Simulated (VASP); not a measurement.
# CsSi2 in VASP: single point with PBE

Aim: the single point of CsSi2 with PBE.

Program: VASP 6.6.1. These are calculated values, not measurements. Logs are shortened: lines on timing, memory, paths and dates and some standing lists are left out, and cuts for length are marked.

### Step 1. The cell of the first run

The typed cell holds 6 atoms: a = 6.742 Å, b = 9.683 Å, c = 3.628 Å, α = 90.00°, β = 90.00°, γ = 90.00°.

### Step 2. Single point, PBE

Contents of INCAR:

```
SYSTEM = CsSi2
PREC = Accurate
ENCUT = 520
EDIFF = 1E-7
ISMEAR = 0
SIGMA = 0.1
LREAL = .FALSE.
LASPH = .TRUE.
NELM = 80
ALGO = Normal
ISIF = 2
LWAVE = .FALSE.
LCHARG = .TRUE.
GGA = PE
LELF = .TRUE.
LVHAR = .TRUE.
NBANDS = 26
```

Contents of KPOINTS:

```
regular mesh
0
G
  4 4 4
  0 0 0
```

Contents of POSCAR:

```
CsSi2
1.0
    6.7415905501      0.0000000000      0.0000000000
    0.0000000000      9.6826179757      0.0000000000
    0.0000000000      0.0000000000      3.6276711601
Cs Si
2 4
Direct
    0.0000000000      0.0000000000      0.0000000000
    0.5000000000      0.5000000000      0.5000000000
    0.0000444293      0.3879429352      0.0000000000
    0.9999555707      0.6120570648      0.0000000000
    0.5000444293      0.1120570648      0.5000000000
    0.4999555707      0.8879429352      0.5000000000
```

Potentials or basis: VASP PAW PBE potentials, release 64 (Cs_sv, Si).

On the command line:

```sh
> cat potpaw_PBE.64/Cs_sv/POTCAR potpaw_PBE.64/Si/POTCAR > POTCAR
> mpirun -np 1 vasp_std > vasp.out
```

OUTCAR:

```text
SYSTEM = CsSi2
   PREC = Accurate
   ENCUT = 520
   EDIFF = 1E-7
   ISMEAR = 0
   LREAL = .FALSE.
   LASPH = .TRUE.
   NELM = 80
   ISIF = 2
   GGA = PE

 ion  position               nearest neighbor table
   1  0.000  0.000  0.000-
   2  0.500  0.500  0.500-
   3  0.000  0.388  0.000-   4 2.17
   4  1.000  0.612  0.000-   3 2.17
   5  0.500  0.112  0.500-   6 2.17
   6  0.500  0.888  0.500-   5 2.17

  LATTYP: Found a simple orthorhombic cell.
 ALAT       =     3.6276711601
 B/A-ratio  =     1.8583797297
 C/A-ratio  =     2.6691002432

  Lattice vectors:

 A1 = (   0.0000000000,   0.0000000000,   3.6276711601)
 A2 = (   6.7415905501,   0.0000000000,   0.0000000000)
 A3 = (   0.0000000000,   9.6826179757,   0.0000000000)

Analysis of symmetry for initial positions (statically):
=====================================================================
 Subroutine PRICEL returns:
 Original cell was already a primitive cell.

 Routine SETGRP: Setting up the symmetry group for a
 simple orthorhombic supercell.

 Subroutine GETGRP returns: Found  8 space group operations
 (whereof  4 operations were pure point group operations)
 out of a pool of  8 trial point group operations.

The static configuration has the point symmetry C_2h.
 The point group associated with its full space group is D_2h.

Analysis of symmetry for dynamics (positions and initial velocities):
=====================================================================
 Subroutine PRICEL returns:
 Original cell was already a primitive cell.

 Routine SETGRP: Setting up the symmetry group for a
 simple orthorhombic supercell.

 Subroutine GETGRP returns: Found  8 space group operations
 (whereof  4 operations were pure point group operations)
 out of a pool of  8 trial point group operations.

The dynamic configuration has the point symmetry C_2h.
 The point group associated with its full space group is D_2h.

 Subroutine INISYM returns: Found  8 space group operations
 (whereof  4 operations are pure point group operations),
 and found     1 'primitive' translations

----------------------------------------------------------------------------------------

                                     Primitive cell

  volume of cell :     236.8008

  direct lattice vectors                    reciprocal lattice vectors
     6.741590550  0.000000000  0.000000000     0.148332948  0.000000000  0.000000000
     0.000000000  9.682617976  0.000000000     0.000000000  0.103277853  0.000000000
     0.000000000  0.000000000  3.627671160     0.000000000  0.000000000  0.275658944

  length of vectors
     6.741590550  9.682617976  3.627671160     0.148332948  0.103277853  0.275658944

  position of ions in fractional coordinates (direct lattice)
     0.000000000  0.000000000  0.000000000
     0.500000000  0.500000000  0.500000000
     0.000044429  0.387942935  0.000000000
     0.999955571  0.612057065  0.000000000
     0.500044429  0.112057065  0.500000000
     0.499955571  0.887942935  0.500000000

  ion indices of the primitive-cell ions
   primitive index   ion index
                 1           1
                 2           2
                 3           3
                 4           4
                 5           5
                 6           6

----------------------------------------------------------------------------------------

 KPOINTS: regular mesh

Automatic generation of k-mesh.
 Grid dimensions read from file:
 generate k-points for:    4    4    4

 Generating k-lattice:

  Cartesian coordinates                     Fractional coordinates (reciprocal lattice)
     0.037083237  0.000000000  0.000000000     0.250000000  0.000000000  0.000000000
     0.000000000  0.025819463  0.000000000     0.000000000  0.250000000  0.000000000
     0.000000000  0.000000000  0.068914736     0.000000000  0.000000000  0.250000000

  Length of vectors
     0.037083237  0.025819463  0.068914736

  Shift w.r.t. Gamma in fractional coordinates (k-lattice)
     0.000000000  0.000000000  0.000000000

 Subroutine IBZKPT returns following result:
 ===========================================

 Found     27 irreducible k-points:

 Following reciprocal coordinates:
            Coordinates               Weight
  0.000000  0.000000  0.000000      1.000000
  0.250000  0.000000  0.000000      2.000000
  0.500000  0.000000  0.000000      1.000000
  0.000000  0.250000  0.000000      2.000000
  0.250000  0.250000  0.000000      4.000000
  0.500000  0.250000  0.000000      2.000000
[... 16 lines left out ...]
  0.250000  0.250000  0.500000      4.000000
  0.500000  0.250000  0.500000      2.000000
 [... further k-points ...]
   k-points           NKPTS =     27   k-points in BZ     NKDIM =     27   number of bands    NBANDS=     26
   number of dos      NEDOS =    301   number of ions     NIONS =      6
   total plane-waves  NPLWV = 100800
   dimension x,y,z NGX =    50 NGY =   72 NGZ =   28
   dimension x,y,z NGXF=   100 NGYF=  144 NGZF=   56
   ions per type =               2   4
   NGX,Y,Z   is equivalent  to a cutoff of  12.33, 12.36, 12.83 a.u.
   NGXF,Y,Z  is equivalent  to a cutoff of  24.66, 24.72, 25.66 a.u.
 SYSTEM =  CsSi2
   PREC   = accura    normal or accurate (medium, high low for compatibility)
   ISTART =      0    job   : 0-new  1-cont  2-samecut
   ICHARG =      2    charge: 1-file 2-atom 10-const
   ISPIN  =      1    spin polarized calculation?
   LNONCOLLINEAR =      F non collinear calculations
   LSORBIT =      F    spin-orbit coupling
   LASPH  =      T    aspherical Exc in radial PAW
   ENCUT  =  520.0 eV  38.22 Ry    6.18 a.u.  12.53 18.00  6.75*2*pi/ulx,y,z
   NELM   =     80;   NELMIN=  2; NELMDL= -5     # of ELM steps
   EDIFF  = 0.1E-06   stopping-criterion for ELM
   LREAL  =      F    real-space projection
   EDIFFG = 0.1E-05   stopping-criterion for IOM
   NSW    =      0    number of steps for IOM
   IBRION =     -1    ionic relax: 0-MD 1-quasi-New 2-CG
   NFREE  =      0    steps in history (QN), initial steepest desc. (CG)
   ISIF   =      2    stress and relaxation
   ISYM   =      2    0-nonsym 1-usesym 2-fastsym
   POTIM  = 0.5000    time-step for ionic-motion
   TEBEG  =    0.0;   TEEND  =   0.0 temperature during run
   PSTRESS=    0.0 pullay stress
   NELECT =      34.0000    total number of electrons
   NUPDOWN=      -1.0000    fix difference up-down
   EMIN   =  10.00;   EMAX   =-10.00  energy-range for DOS
   EFERMI =   0.00;   METHOD = LEGACY
   ISMEAR =     0;   SIGMA  =   0.10  broadening in eV -4-tet -1-fermi 0-gaus
   EFERMI_NEDOS =   21; number of points for ismear=-14 and -15
   IALGO  =     38    algorithm
   IMIX   =      4    mixing-type and parameters
     AMIX     =   0.40;   BMIX     =  1.00
     AMIX_MAG =   1.60;   BMIX_MAG =  1.00
  volume/ion in A,a.u.               =      39.47       266.34
  Fermi-wavevector in a.u.,A,eV,Ry     =   0.857249  1.619965  9.998583  0.734875
  Thomas-Fermi vector in A             =   1.974273
   LORBIT       =      0    0 simple, 1 ext, 2 COOP (PROOUT), +10 PAW based schemes
   GGA     = PE    functional components
   LHFCALC =     F    Hartree Fock is set to
   AEXX    =    0.0000 exact exchange contribution
   IVDW    =     0    specifies the selected vdW correction
   LEPSILON=     F    determine dielectric tensor
   LRPA    =     F    only Hartree local field effects (RPA)
 non-spin polarized calculation
 Gauss-broadening in eV      SIGMA  =   0.10
  energy-cutoff  :      520.00
  volume of cell :      236.80
 maximum number of plane-waves:      6414
   NGX = 25   NGY = 37   NGZ = 13

 number of electron      34.0000005 magnetization

 Free energy of the ion-electron system (eV)
  ---------------------------------------------------
  ext. energy  EPLUGINS =         0.00000000
  ---------------------------------------------------
  free energy    TOTEN  =       -18.58274228 eV

  energy without entropy =      -18.52145182  energy(sigma->0) =      -18.55209705

 E-fermi :   1.4214     XC(G=0):  -7.6725

 val. band max:        1.4059265457   @ k =   0.5000   0.2500   0.5000
 cond. band min:       1.4227189738   @ k =   0.0000   0.5000   0.5000
 fundamental gap:      0.0167924282
 Fermi energy:         1.4213760249

 k-point     1 :       0.0000    0.0000    0.0000
  band No.  band energies     occupation
      1     -20.4690      2.00000
      2     -20.4669      2.00000
      3      -7.4395      2.00000
      4      -7.3120      2.00000
      5      -7.3003      2.00000
      6      -7.2756      2.00000
[... 18 lines left out ...]
     25       6.2196      0.00000
     26       6.4767      0.00000

 k-point     2 :       0.2500    0.0000    0.0000
  band No.  band energies     occupation
      1     -20.4685      2.00000
      2     -20.4671      2.00000
      3      -7.5759      2.00000
      4      -7.5714      2.00000
      5      -7.4150      2.00000
      6      -7.3163      2.00000
[... 18 lines left out ...]
     25       6.3503      0.00000
     26       6.5400      0.00000

 k-point     3 :       0.5000    0.0000    0.0000
  band No.  band energies     occupation
      1     -20.4676      2.00000
      2     -20.4676      2.00000
      3      -7.7273      2.00000
      4      -7.7273      2.00000
      5      -7.3614      2.00000
      6      -7.3614      2.00000
[... 572 lines left out ...]
 k-point    23 :       0.2500    0.2500    0.5000
  band No.  band energies     occupation
      1     -20.2129      2.00000
      2     -20.2129      2.00000
      3      -8.3533      2.00000
      4      -8.3533      2.00000
      5      -7.0493      2.00000
      6      -7.0493      2.00000
[... 18 lines left out ...]
     25       5.7843      0.00000
     26       5.7851      0.00000

 k-point    24 :       0.5000    0.2500    0.5000
  band No.  band energies     occupation
      1     -20.2129      2.00000
      2     -20.2129      2.00000
      3      -8.3368      2.00000
      4      -8.3368      2.00000
      5      -7.0497      2.00000
      6      -7.0497      2.00000
[... 18 lines left out ...]
     25       5.3669      0.00000
     26       5.3669      0.00000

 [... further k-points ...]

------------------------ aborting loop because EDIFF is reached ----------------------------------------

  FORCE on cell =-STRESS in cart. coord.  units (eV):
  Direction    XX          YY          ZZ          XY          YZ          ZX
  --------------------------------------------------------------------------------------
  -------------------------------------------------------------------------------------
  Total        0.1806287     -0.0335787      0.0859968      0.0000000      0.0000000      0.0000000
  in kB        1.2221211     -0.2271913      0.5818481      0.0000000      0.0000000      0.0000000
  external PRESSURE =       0.5255926 kB  Pullay stress =       0.0000000 kB

 VOLUME and BASIS-vectors are now :
 -----------------------------------------------------------------------------
  energy-cutoff  :      520.00
  volume of cell :      236.80
      direct lattice vectors                 reciprocal lattice vectors
     6.741590550  0.000000000  0.000000000     0.148332948  0.000000000  0.000000000
     0.000000000  9.682617976  0.000000000     0.000000000  0.103277853  0.000000000
     0.000000000  0.000000000  3.627671160     0.000000000  0.000000000  0.275658944

 POSITION                                       TOTAL-FORCE (eV/Angst)
 -----------------------------------------------------------------------------------
      0.00000      0.00000      0.00000         0.000000      0.000000      0.000000
      3.37080      4.84131      1.81384         0.000000      0.000000      0.000000
      0.00030      3.75630      0.00000        -0.000176      0.006965      0.000000
      6.74129      5.92631      0.00000         0.000176     -0.006965      0.000000
      3.37109      1.08501      1.81384        -0.000176     -0.006965      0.000000
      3.37050      8.59761      1.81384         0.000176      0.006965      0.000000
 -----------------------------------------------------------------------------------
    total drift:                                0.000000      0.000000     -0.000000

  FREE ENERGIE OF THE ION-ELECTRON SYSTEM (eV)
  ---------------------------------------------------
  free  energy   TOTEN  =       -18.5827422777 eV

  energy  without entropy=      -18.5214518156  energy(sigma->0) =      -18.55209705
```

Wall time 2.5 min (1 thread of Intel Xeon Platinum 8488C (Sapphire Rapids), shared host); peak memory 0.38 GiB.

Results:

| Item | Value |
| --- | --- |
| Free energy | -18.5827 eV |
| Pressure | 0.1 GPa |
| Largest force | 0.007 eV/Å |
| Band gap on the k mesh | zero (bands 17 and 18 overlap by 2.15 eV) |

Forces on the atoms (eV/Å):
```
Cs   0.000  0.000  0.000
Cs   0.000  0.000  0.000
Si   0.000  0.007  0.000
Si   0.000 -0.007  0.000
Si   0.000 -0.007  0.000
Si   0.000  0.007  0.000
```

Stress tensor (GPa, compression positive):
```
 0.12  0.00  0.00
 0.00 -0.02  0.00
 0.00  0.00  0.06
```

Levels at points of the mesh, in eV from the Fermi level:
| k point | band 14 | band 15 | band 16 | band 17 | band 18 | band 19 |
| --- | --- | --- | --- | --- | --- | --- |
| (0.00, 0.00, 0.00) | -0.88 | -0.49 | -0.26 | 0.26 | 2.12 | 2.24 |
| (0.50, 0.00, 0.00) | -1.69 | -0.66 | -0.66 | 1.67 | 1.67 | 2.10 |
| (0.00, 0.50, 0.00) | -0.71 | -0.65 | -0.65 | 1.32 | 1.32 | 2.17 |
| (0.50, 0.50, 0.00) | -1.30 | -0.80 | -0.80 | 2.00 | 2.00 | 2.09 |
| (0.00, 0.00, 0.50) | -2.10 | -0.64 | -0.64 | -0.13 | -0.13 | 0.63 |
| (0.50, 0.00, 0.50) | -1.83 | -0.18 | -0.18 | 0.01 | 0.01 | 0.23 |
| (0.00, 0.50, 0.50) | -2.06 | -0.65 | -0.65 | 0.00 | 0.00 | 0.95 |
| (0.50, 0.50, 0.50) | -1.85 | -0.18 | -0.18 | 0.16 | 0.16 | 0.81 |

Caveat: the k points lie up to 0.43 Å⁻¹ apart, too coarse for converged energies and pressures of a metal; spin-orbit coupling is left out, which moves the levels of the heavy elements.
